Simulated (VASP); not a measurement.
Output of a VASP run:

OUTCAR:
```
 ion  position               nearest neighbor table
   1  0.000  0.000  0.000-   2 2.83   3 2.83   3 2.83   2 2.83   3 2.83   2 2.83
   2  0.333  0.667  0.280-   1 2.83   1 2.83   1 2.83   3 3.51   3 3.51   3 3.51
   3  0.667  0.333  0.720-   1 2.83   1 2.83   1 2.83   2 3.51   2 3.51   2 3.51
  LATTYP: Found a hexagonal cell.
 ALAT       =     3.9043753805
 C/A-ratio  =     1.5673998435
 Subroutine PRICEL returns:
 Original cell was already a primitive cell.
 Subroutine GETGRP returns: Found 12 space group operations
The static configuration has the point symmetry D_3d.
The dynamic configuration has the point symmetry D_3d.
 Subroutine INISYM returns: Found 12 space group operations
 Subroutine IBZKPT returns following result:
 Found     28 irreducible k-points:

 Following reciprocal coordinates:
            Coordinates               Weight
  0.000000  0.000000  0.000000      1.000000
  0.142857 -0.000000  0.000000      6.000000
  0.285714  0.000000  0.000000      6.000000
  0.428571  0.000000  0.000000      6.000000
  0.142857  0.142857  0.000000      6.000000
  0.285714  0.142857  0.000000     12.000000
  0.428571  0.142857  0.000000      6.000000
  0.285714  0.285714  0.000000      6.000000
  0.000000  0.000000  0.250000      2.000000
  0.142857 -0.000000  0.250000      6.000000
 -0.000000  0.142857  0.250000      6.000000
  0.285714  0.000000  0.250000      6.000000
  0.000000  0.285714  0.250000      6.000000
  0.428571  0.000000  0.250000      6.000000
  0.000000  0.428571  0.250000      6.000000
  0.142857  0.142857  0.250000     12.000000
  0.285714  0.142857  0.250000     12.000000
 -0.142857  0.428571  0.250000     12.000000
  0.428571  0.142857  0.250000     12.000000
  0.285714  0.285714  0.250000     12.000000
  0.000000  0.000000  0.500000      1.000000
  0.142857 -0.000000  0.500000      6.000000
  0.285714  0.000000  0.500000      6.000000
  0.428571  0.000000  0.500000      6.000000
  0.142857  0.142857  0.500000      6.000000
  0.285714  0.142857  0.500000     12.000000
  0.428571  0.142857  0.500000      6.000000
  0.285714  0.285714  0.500000      6.000000
   k-points           NKPTS =     28   k-points in BZ     NKDIM =     28   number of bands    NBANDS=     17
   number of dos      NEDOS =    301   number of ions     NIONS =      3
   total plane-waves  NPLWV =  37632
   dimension x,y,z NGX =    28 NGY =   28 NGZ =   48
   dimension x,y,z NGXF=    56 NGYF=   56 NGZF=   96
   ions per type =               1   2
   PREC   = accura    normal or accurate (medium, high low for compatibility)
   ISTART =      0    job   : 0-new  1-cont  2-samecut
   ICHARG =      2    charge: 1-file 2-atom 10-const
   ISPIN  =      1    spin polarized calculation?
   LNONCOLLINEAR =      F non collinear calculations
   LSORBIT =      F    spin-orbit coupling
   INIWAV =      1    electr: 0-lowe 1-rand  2-diag
   ENCUT  =  500.0 eV  36.75 Ry    6.06 a.u.   7.12  7.12 11.16*2*pi/ulx,y,z
   NELM   =    100;   NELMIN=  2; NELMDL= -5     # of ELM steps
   EDIFF  = 0.1E-05   stopping-criterion for ELM
   LREAL  =      F    real-space projection
   NLSPLINE    = F    spline interpolate recip. space projectors
   LMAXMIX     =    4 max onsite mixed and CHGCAR
   VOSKOWN=      0    Vosko Wilk Nusair interpolation
   EDIFFG = -.2E-01   stopping-criterion for IOM
   NSW    =     40    number of steps for IOM
   NBLOCK =      1;   KBLOCK =     40    inner block; outer block
   IBRION =      2    ionic relax: 0-MD 1-quasi-New 2-CG
   NFREE  =      1    steps in history (QN), initial steepest desc. (CG)
   ISIF   =      3    stress and relaxation
   ISYM   =      2    0-nonsym 1-usesym 2-fastsym
   TEIN   =    0.0    initial temperature
   TEBEG  =    0.0;   TEEND  =   0.0 temperature during run
   SMASS  =  -3.00    Nose mass-parameter (am)
   PSTRESS=  200.0 pullay stress
   NELECT =      26.0000    total number of electrons
   EFERMI =   0.00;   METHOD = LEGACY
   ISMEAR =     0;   SIGMA  =   0.05  broadening in eV -4-tet -1-fermi 0-gaus
...
```

File OSZICAR:
```
...
DAV:   1    -0.601470840698E+01    0.25019E-02   -0.96655E-04  1108   0.297E-01    0.375E-02
DAV:   2    -0.601468858867E+01    0.19818E-04   -0.53865E-05  1014   0.109E-01    0.170E-02
DAV:   3    -0.601468465716E+01    0.39315E-05   -0.54878E-06  1042   0.227E-02    0.124E-02
DAV:   4    -0.601468337799E+01    0.12792E-05   -0.18902E-06   561   0.125E-02    0.196E-03
DAV:   5    -0.601468336363E+01    0.14356E-07   -0.34395E-07   482   0.764E-03
   9 F= 0.30932305E+01 E0= 0.30932305E+01  d E =-.159675E-02
       N       E                     dE             d eps       ncg     rms          rms(c)
DAV:   1    -0.599920397520E+01    0.15479E-01   -0.14614E-01  1011   0.308E+00    0.348E-01
DAV:   2    -0.599727426178E+01    0.19297E-02   -0.44178E-03  1055   0.813E-01    0.169E-01
DAV:   3    -0.599672569191E+01    0.54857E-03   -0.64450E-04  1115   0.224E-01    0.102E-01
DAV:   4    -0.599659093707E+01    0.13475E-03   -0.18594E-04  1075   0.117E-01    0.314E-02
DAV:   5    -0.599658828172E+01    0.26554E-05   -0.16594E-05  1178   0.424E-02    0.148E-02
DAV:   6    -0.599658826311E+01    0.18612E-07   -0.15576E-06   525   0.137E-02
  10 F= 0.30920504E+01 E0= 0.30920504E+01  d E =-.118014E-02
       N       E                     dE             d eps       ncg     rms          rms(c)
DAV:   1    -0.597770297579E+01    0.18885E-01   -0.20659E-01  1018   0.367E+00    0.415E-01
DAV:   2    -0.597494678565E+01    0.27562E-02   -0.63001E-03  1047   0.973E-01    0.201E-01
DAV:   3    -0.597416836079E+01    0.77842E-03   -0.92060E-04  1137   0.267E-01    0.121E-01
DAV:   4    -0.597397691942E+01    0.19144E-03   -0.26424E-04  1083   0.139E-01    0.375E-02
DAV:   5    -0.597397307407E+01    0.38454E-05   -0.23583E-05  1174   0.506E-02    0.177E-02
DAV:   6    -0.597397305352E+01    0.20550E-07   -0.22815E-06   650   0.164E-02
  11 F= 0.30915796E+01 E0= 0.30915796E+01  d E =-.165090E-02
       N       E                     dE             d eps       ncg     rms          rms(c)
DAV:   1    -0.597492841052E+01   -0.95534E-03   -0.34964E-04  1017   0.151E-01    0.175E-02
DAV:   2    -0.597492361626E+01    0.47943E-05   -0.10964E-05  1040   0.407E-02    0.880E-03
DAV:   3    -0.597492226906E+01    0.13472E-05   -0.14903E-06   581   0.111E-02    0.560E-03
DAV:   4    -0.597492193821E+01    0.33085E-06   -0.68220E-07   476   0.739E-03
  12 F= 0.30915786E+01 E0= 0.30915786E+01  d E =-.165192E-02
       N       E                     dE             d eps       ncg     rms          rms(c)
DAV:   1    -0.597576133275E+01   -0.83906E-03   -0.26617E-04  1025   0.131E-01    0.150E-02
DAV:   2    -0.597575768335E+01    0.36494E-05   -0.80963E-06  1064   0.353E-02    0.731E-03
DAV:   3    -0.597575663802E+01    0.10453E-05   -0.11196E-06   522   0.967E-03    0.481E-03
DAV:   4    -0.597575638179E+01    0.25623E-06   -0.55050E-07   476   0.667E-03
  13 F= 0.30915791E+01 E0= 0.30915791E+01  d E =-.165139E-02
       N       E                     dE             d eps       ncg     rms          rms(c)
DAV:   1    -0.597179757450E+01    0.39591E-02   -0.14249E-03   967   0.375E-01    0.486E-02
DAV:   2    -0.597176879208E+01    0.28782E-04   -0.10886E-04  1035   0.148E-01    0.156E-02
DAV:   3    -0.597176465367E+01    0.41384E-05   -0.10477E-05  1058   0.318E-02    0.129E-02
DAV:   4    -0.597176376712E+01    0.88654E-06   -0.19769E-06   663   0.103E-02
  14 F= 0.30915518E+01 E0= 0.30915518E+01  d E =-.272920E-04
```

OUTCAR:
```
------------------------ aborting loop because EDIFF is reached ----------------------------------------
  FORCE on cell =-STRESS in cart. coord.  units (eV):
  Direction    XX          YY          ZZ          XY          YZ          ZX
  --------------------------------------------------------------------------------------
  Total        9.0461418      9.0461548      9.0611530      0.0000000      0.0000000      0.0000000
  in kB      199.6210276    199.6213130    199.9522786      0.0000000      0.0000000      0.0000000
  external PRESSURE =      -0.2684603 kB  Pullay stress =     200.0000000 kB
  volume of cell :       72.61
      direct lattice vectors                 reciprocal lattice vectors
     1.861494782 -3.224205845 -0.000000000     0.268601344 -0.155076947  0.000000000
     1.861494782  3.224205845  0.000000000     0.268601344  0.155076947  0.000000000
    -0.000000000  0.000000000  6.048575543    -0.000000000 -0.000000000  0.165328182
  FREE ENERGIE OF THE ION-ELECTRON SYSTEM (eV)
  ---------------------------------------------------
  free  energy   TOTEN  =        -5.9717637671 eV

  energy  without entropy=       -5.9717637671  energy(sigma->0) =       -5.97176377
  enthalpy is  TOTEN    =         3.0915518132 eV   P V=        9.0633155804

 reached required accuracy - stopping structural energy minimisation
```
(Selected blocks of OUTCAR.)

**POSCAR**
```
CdI2
1
    1.9521873815    -3.3812884437     0.0000000000
    1.9521873815     3.3812884437     0.0000000000
    0.0000000000     0.0000000000     6.1197173603
Cd I
1 2
Direct
  0.0000000000   0.0000000000   0.0000000000
  0.3333330000   0.6666670000   0.2803979667
  0.6666670000   0.3333330000   0.7196020333
```

Task: Write an INCAR and KPOINTS that could have produced this output.

Result: This is not unique; one that fits is the input of the run itself, LDA (Ceperley-Alder, Perdew-Zunger), plane waves, VASP's LDA PAW potentials (set 64).

**INCAR**
```
LREAL  =  F   ! projection in real space or not
LWAVE  =  F
EDIFFG  =  -0.02
ISIF  =  3   ! ions, shape and volume
PSTRESS  =  200   ! kbar
PREC  =  Accurate
SIGMA  =  0.05
ISMEAR  =  0   ! Gaussian
IBRION  =  2   ! conjugate gradients
SYSTEM  =  CdI2
LASPH  =  T   ! aspherical one-centre terms
EDIFF  =  1E-6
ENCUT  =  500   ! plane-wave cut-off (eV)
ALGO  =  Normal
LMAXMIX  =  4   ! l cut-off of mixed one-centre charges
NELM  =  100
LCHARG  =  F
NSW  =  40
```

### KPOINTS
```
Regular mesh
0
G
7 7 4
0 0 0
```

POTCAR, in this order: Cd I (LDA.64 set). Program: vasp_std.

Energy and stress use the plane-wave basis of the starting cell.

The compound is CdI2 in the 1T layered structure. This run relaxes it under an external pressure of 20 GPa. Symmetry was kept, so distortions that lower it aren't found.
